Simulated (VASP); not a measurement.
# Sr5CO in VASP: relaxation of the atoms with PBE

Aim: the relaxation of the atoms of Sr5CO with PBE.

All numbers are computed with VASP 6.6.1; they aren't measurements. Logs are shortened: lines on timing, memory, paths and dates and some standing lists are left out, and cuts for length are marked.

**1. The cell of the first run**

The cell holds a slab with vacuum, 7 atoms: a = 6.080 Å, b = 4.299 Å, c = 28.098 Å, α = 90.00°, β = 90.00°, γ = 90.00°.

**2. Relaxation of the atoms, PBE**

INCAR

```
SYSTEM = Sr5CO
PREC     = Accurate       ! precision mode
ENCUT    = 520            ! plane-wave cutoff, eV
EDIFF    = 1E-7           ! SCF threshold, eV
ISMEAR   = -1             ! smearing method
SIGMA    = 0.1            ! smearing width, eV
LREAL    = .False.        ! projectors in reciprocal space
LASPH    = .True.         ! aspherical terms in the spheres
NELM     = 80             ! most SCF steps
ALGO     = Normal         ! electronic algorithm
ISIF     = 2              ! what is computed and relaxed
LWAVE    = .False.        ! write WAVECAR
LCHARG   = .False.        ! write CHGCAR
LDIPOL   = .True.       
IDIPOL   = 3            
DIPOL    = 0.5 0.5 0.525
GGA      = PE             ! functional
IBRION   = 2              ! ionic algorithm
NSW      = 80             ! ionic steps
EDIFFG   = -0.02          ! ionic threshold
KPAR     = 4
```

KPOINTS

```
regular mesh
0
Gamma
  5 7 1
  0 0 0
```

POSCAR

```
Sr5CO
1.0
    6.0800000000      0.0000000000      0.0000000000
    0.0000000000      4.2992092296      0.0000000000
    0.0000000000      0.0000000000     28.0982307947
Sr C O
5 1 1
Selective dynamics
Direct
    0.0000000000      0.0000000000      0.3203048642  F F F
    0.5000000000      0.5000000000      0.3968080658  F F F
    0.0000000000      0.0000000000      0.4711283485  T T T
    0.5000000000      0.5000000000      0.5464648927  T T T
    0.0000000000      0.0000000000      0.6206166830  T T T
    0.5000000000      0.5000000000      0.6384113977  T T T
    0.5000000000      0.5000000000      0.6796951358  T T T
```

Potentials or basis: VASP PAW PBE potentials, release 64 (Sr_sv, C, O).

Run with:

```console
$ cat potpaw_PBE.64/Sr_sv/POTCAR potpaw_PBE.64/C/POTCAR potpaw_PBE.64/O/POTCAR > POTCAR
$ mpirun -np 4 vasp_std > vasp.out
```

OUTCAR:

```text
SYSTEM = Sr5CO
   PREC = Accurate
   ENCUT = 520
   EDIFF = 1E-7
   ISMEAR = -1
   LREAL = .False.
   LASPH = .True.
   NELM = 80
   ISIF = 2
   GGA = PE
   IBRION = 2
   NSW = 80
   EDIFFG = -0.02

 ion  position               nearest neighbor table
   1  0.000  0.000  0.320-   3 4.24   2 4.30   2 4.30   2 4.30   2 4.30
   2  0.500  0.500  0.397-   4 4.21   3 4.27   3 4.27   3 4.27   3 4.27   1 4.30   1 4.30   1 4.30
                             1 4.30
   3  0.000  0.000  0.471-   5 4.20   1 4.24   2 4.27   2 4.27   2 4.27   2 4.27   4 4.28   4 4.28
                             4 4.28   4 4.28
   4  0.500  0.500  0.546-   6 2.58   2 4.21   5 4.27   5 4.27   5 4.27   5 4.27   3 4.28   3 4.28
                             3 4.28   3 4.28
   5  0.000  0.000  0.621-   3 4.20   4 4.27   4 4.27   4 4.27   4 4.27
   6  0.500  0.500  0.638-   7 1.16   4 2.58
   7  0.500  0.500  0.680-   6 1.16

  LATTYP: Found a simple orthorhombic cell.
 ALAT       =     4.2992092296
 B/A-ratio  =     1.4142135624
 C/A-ratio  =     6.5356741889

  Lattice vectors:

 A1 = (   0.0000000000,  -4.2992092296,   0.0000000000)
 A2 = (   6.0800000000,   0.0000000000,   0.0000000000)
 A3 = (   0.0000000000,   0.0000000000,  28.0982307947)

Analysis of symmetry for initial positions (statically):
=====================================================================
 Subroutine PRICEL returns:
 Original cell was already a primitive cell.

 Routine SETGRP: Setting up the symmetry group for a
 simple orthorhombic supercell.

 Subroutine GETGRP returns: Found  4 space group operations
 (whereof  4 operations were pure point group operations)
 out of a pool of  8 trial point group operations.

The static configuration has the point symmetry C_2v.

Analysis of symmetry for dynamics (positions and initial velocities):
=====================================================================
 Subroutine PRICEL returns:
 Original cell was already a primitive cell.

 Routine SETGRP: Setting up the symmetry group for a
 simple orthorhombic supercell.

 Subroutine GETGRP returns: Found  4 space group operations
 (whereof  4 operations were pure point group operations)
 out of a pool of  8 trial point group operations.

The dynamic configuration has the point symmetry C_2v.

Analysis of constrained symmetry for selective dynamics:
=====================================================================
 Subroutine PRICEL returns:
 Original cell was already a primitive cell.

 Routine SETGRP: Setting up the symmetry group for a
 simple orthorhombic supercell.

 Subroutine GETGRP returns: Found  4 space group operations
 (whereof  4 operations were pure point group operations)
 out of a pool of  8 trial point group operations.

The constrained configuration has the point symmetry C_2v.

 Subroutine INISYM returns: Found  4 space group operations
 (whereof  4 operations are pure point group operations),
 and found     1 'primitive' translations

----------------------------------------------------------------------------------------

                                     Primitive cell

  volume of cell :     734.4651

  direct lattice vectors                    reciprocal lattice vectors
     6.080000000  0.000000000  0.000000000     0.164473684  0.000000000  0.000000000
     0.000000000  4.299209230  0.000000000     0.000000000  0.232600915  0.000000000
     0.000000000  0.000000000 28.098230795     0.000000000  0.000000000  0.035589429

  length of vectors
     6.080000000  4.299209230 28.098230795     0.164473684  0.232600915  0.035589429

  position of ions in fractional coordinates (direct lattice)
     0.000000000  0.000000000  0.320304864
     0.500000000  0.500000000  0.396808066
     0.000000000  0.000000000  0.471128349
     0.500000000  0.500000000  0.546464893
     0.000000000  0.000000000  0.620616683
     0.500000000  0.500000000  0.638411398
     0.500000000  0.500000000  0.679695136

  ion indices of the primitive-cell ions
   primitive index   ion index
                 1           1
                 2           2
[... 39 lines left out ...]
  0.400000  0.142857  0.000000      4.000000
  0.000000  0.285714  0.000000      2.000000
  0.200000  0.285714  0.000000      4.000000
  0.400000  0.285714  0.000000      4.000000
  0.000000  0.428571  0.000000      2.000000
  0.200000  0.428571  0.000000      4.000000
  0.400000  0.428571  0.000000      4.000000
   k-points           NKPTS =     12   k-points in BZ     NKDIM =     12   number of bands    NBANDS=     36
   number of dos      NEDOS =    301   number of ions     NIONS =      7
   total plane-waves  NPLWV = 322560
   dimension x,y,z NGX =    48 NGY =   32 NGZ =  210
   dimension x,y,z NGXF=    96 NGYF=   64 NGZF=  420
   ions per type =               5   1   1
   NGX,Y,Z   is equivalent  to a cutoff of  13.12, 12.37, 12.42 a.u.
   NGXF,Y,Z  is equivalent  to a cutoff of  26.25, 24.75, 24.85 a.u.
 SYSTEM =  Sr5CO
   PREC   = accura    normal or accurate (medium, high low for compatibility)
   ISTART =      0    job   : 0-new  1-cont  2-samecut
   ICHARG =      2    charge: 1-file 2-atom 10-const
   ISPIN  =      1    spin polarized calculation?
   LNONCOLLINEAR =      F non collinear calculations
   LSORBIT =      F    spin-orbit coupling
   LASPH  =      T    aspherical Exc in radial PAW
   ENCUT  =  520.0 eV  38.22 Ry    6.18 a.u.  11.30  7.99 52.24*2*pi/ulx,y,z
   NELM   =     80;   NELMIN=  2; NELMDL= -5     # of ELM steps
   EDIFF  = 0.1E-06   stopping-criterion for ELM
   LREAL  =      F    real-space projection
   EDIFFG = -.2E-01   stopping-criterion for IOM
   NSW    =     80    number of steps for IOM
   IBRION =      2    ionic relax: 0-MD 1-quasi-New 2-CG
   NFREE  =      1    steps in history (QN), initial steepest desc. (CG)
   ISIF   =      2    stress and relaxation
   ISYM   =      2    0-nonsym 1-usesym 2-fastsym
   POTIM  = 0.5000    time-step for ionic-motion
   TEBEG  =    0.0;   TEEND  =   0.0 temperature during run
   PSTRESS=    0.0 pullay stress
   NELECT =      60.0000    total number of electrons
   NUPDOWN=      -1.0000    fix difference up-down
   EMIN   =  10.00;   EMAX   =-10.00  energy-range for DOS
   EFERMI =   0.00;   METHOD = LEGACY
   ISMEAR =    -1;   SIGMA  =   0.10  broadening in eV -4-tet -1-fermi 0-gaus
   EFERMI_NEDOS =   21; number of points for ismear=-14 and -15
   IALGO  =     38    algorithm
   IMIX   =      4    mixing-type and parameters
     AMIX     =   0.40;   BMIX     =  1.00
     AMIX_MAG =   1.60;   BMIX_MAG =  1.00
  volume/ion in A,a.u.               =     104.92       708.06
  Fermi-wavevector in a.u.,A,eV,Ry     =   0.710343  1.342354  6.865328  0.504587
  Thomas-Fermi vector in A             =   1.797165
   LORBIT       =      0    0 simple, 1 ext, 2 COOP (PROOUT), +10 PAW based schemes
   GGA     = PE    functional components
   LHFCALC =     F    Hartree Fock is set to
   AEXX    =    0.0000 exact exchange contribution
   IVDW    =     0    specifies the selected vdW correction
   LEPSILON=     F    determine dielectric tensor
   LRPA    =     F    only Hartree local field effects (RPA)
 conjugate gradient relaxation of ions
 non-spin polarized calculation
  energy-cutoff  :      520.00
  volume of cell :      734.47
 maximum number of plane-waves:     19854
 NGX is ok and might be reduce to    48
   NGX = 23   NGY = 15   NGZ =105

--------------------------------------- Ionic step        1  -------------------------------------------

 number of electron      60.0000000 magnetization

 Free energy of the ion-electron system (eV)
  ---------------------------------------------------
  ext. energy  EPLUGINS =         0.00000000
  ---------------------------------------------------
  free energy    TOTEN  =       -22.47176463 eV

  energy without entropy =      -22.21473880  energy(sigma->0) =      -22.34325171

------------------------ aborting loop because EDIFF is reached ----------------------------------------

 vacuum level on the upper side and lower side of the slab       (xc-potential included)        -0.024        -0.155

  FORCE on cell =-STRESS in cart. coord.  units (eV):
  Direction    XX          YY          ZZ          XY          YZ          ZX
  --------------------------------------------------------------------------------------
  -------------------------------------------------------------------------------------
  Total       -2.5343312     -0.9067936      4.2656613      0.0000000      0.0000000      0.0000000
  in kB       -5.5284428     -1.9780984      9.3052022      0.0000000      0.0000000      0.0000000
  external PRESSURE =       0.5995537 kB  Pullay stress =       0.0000000 kB
[... 104 lines left out ...]
  FREE ENERGIE OF THE ION-ELECTRON SYSTEM (eV)
  ---------------------------------------------------
  free  energy   TOTEN  =       -22.5149139537 eV

  energy  without entropy=      -22.2564195827  energy(sigma->0) =      -22.38566677

 dipolmoment           0.000000      0.000000     -0.017121 electrons x Angstroem

[... ionic steps 4 to 42 ...]

--------------------------------------- Ionic step       43  -------------------------------------------

 number of electron      59.9999995 magnetization

------------------------ aborting loop because EDIFF is reached ----------------------------------------
[... 77 lines left out ...]
--------------------------------------- Ionic step       45  -------------------------------------------

 number of electron      59.9999993 magnetization

 dipolmoment           0.000000      0.000000      0.062134 electrons x Angstroem

 Free energy of the ion-electron system (eV)
  ---------------------------------------------------
  ext. energy  EPLUGINS =         0.00000000
  ---------------------------------------------------
  free energy    TOTEN  =       -22.54719198 eV

  energy without entropy =      -22.28713357  energy(sigma->0) =      -22.41716278

 E-fermi :  -0.9242     XC(G=0):  -3.5878

 val. band max:       -0.9281009754   @ k =   0.4000   0.4286   0.0000
 cond. band min:      -0.8837604848   @ k =   0.2000   0.4286   0.0000
 fundamental gap:      0.0443404906
 Fermi energy:        -0.9242011992

 k-point     1 :       0.0000    0.0000    0.0000
  band No.  band energies     occupation
      1     -38.1977      2.00000
      2     -38.1729      2.00000
      3     -37.5645      2.00000
      4     -37.4902      2.00000
      5     -36.9954      2.00000
      6     -25.0775      2.00000
[... 457 lines left out ...]
     35      -0.3291      0.00519
     36      -0.1454      0.00083

------------------------ aborting loop because EDIFF is reached ----------------------------------------

 vacuum level on the upper side and lower side of the slab       (xc-potential included)         0.137        -0.329

  FORCE on cell =-STRESS in cart. coord.  units (eV):
  Direction    XX          YY          ZZ          XY          YZ          ZX
  --------------------------------------------------------------------------------------
  -------------------------------------------------------------------------------------
  Total       -2.6512229     -0.8930953     -0.1227888      0.0000000      0.0000000      0.0000000
  in kB       -5.7834327     -1.9482167     -0.2678541      0.0000000      0.0000000      0.0000000
  external PRESSURE =      -2.6665011 kB  Pullay stress =       0.0000000 kB
[... 22 lines left out ...]
  FREE ENERGIE OF THE ION-ELECTRON SYSTEM (eV)
  ---------------------------------------------------
  free  energy   TOTEN  =       -22.5471919846 eV

  energy  without entropy=      -22.2871335679  energy(sigma->0) =      -22.41716278

 reached required accuracy - stopping structural energy minimisation

 vacuum level on the upper side and lower side of the slab         2.014         1.542
```

Wall time 50 min (4 MPI ranks of Intel Xeon Platinum 8559C (Emerald Rapids), shared host); peak memory 0.94 GiB.

Results:

| Item | Value |
| --- | --- |
| Free energy | -22.5472 eV |
| Energy gained by relaxing | 10.8 meV/atom |
| Ionic steps | 45 |
| Band gap on the k mesh | zero (bands 30 and 31 overlap by 0.10 eV) |

The path:
```tsv
step	energy change (eV)	largest force on free atoms (eV/Å)	pressure (GPa)
1	0.0000	2.9952	0.06
3	-0.0431	0.5473	-0.23
5	-0.0437	0.2474	-0.20
7	-0.0600	0.1314	-0.25
9	-0.0634	0.1266	-0.26
11	-0.0733	0.1675	-0.21
13	-0.0734	0.0506	-0.22
15	-0.0739	0.1349	-0.25
17	-0.0740	0.0703	-0.24
19	-0.0741	0.0347	-0.24
21	-0.0741	0.0339	-0.24
23	-0.0741	0.0317	-0.24
25	-0.0743	0.0357	-0.24
27	-0.0744	0.0532	-0.25
29	-0.0744	0.0266	-0.24
31	-0.0744	0.0271	-0.24
33	-0.0746	0.0296	-0.24
35	-0.0747	0.0424	-0.25
37	-0.0748	0.0601	-0.25
39	-0.0749	0.1485	-0.26
41	-0.0750	0.1315	-0.26
43	-0.0753	0.0653	-0.27
45	-0.0754	0.0196	-0.27
```

Final structure:
```yaml
crystal:
  lattice:
    - [6.08000, 0.00000, 0.00000]
    - [0.00000, 4.29921, 0.00000]
    - [0.00000, 0.00000, 28.09823]
  atoms:
    - { symbol: Sr, position: [0.00000, 0.00000, 0.32030] }
    - { symbol: Sr, position: [0.50000, 0.50000, 0.39681] }
    - { symbol: Sr, position: [0.00000, 0.00000, 0.47034] }
    - { symbol: Sr, position: [0.50000, 0.50000, 0.54835] }
    - { symbol: Sr, position: [0.00000, 0.00000, 0.61871] }
    - { symbol: C, position: [0.50000, 0.50000, 0.64342] }
    - { symbol: O, position: [0.50000, 0.50000, 0.68573] }
```
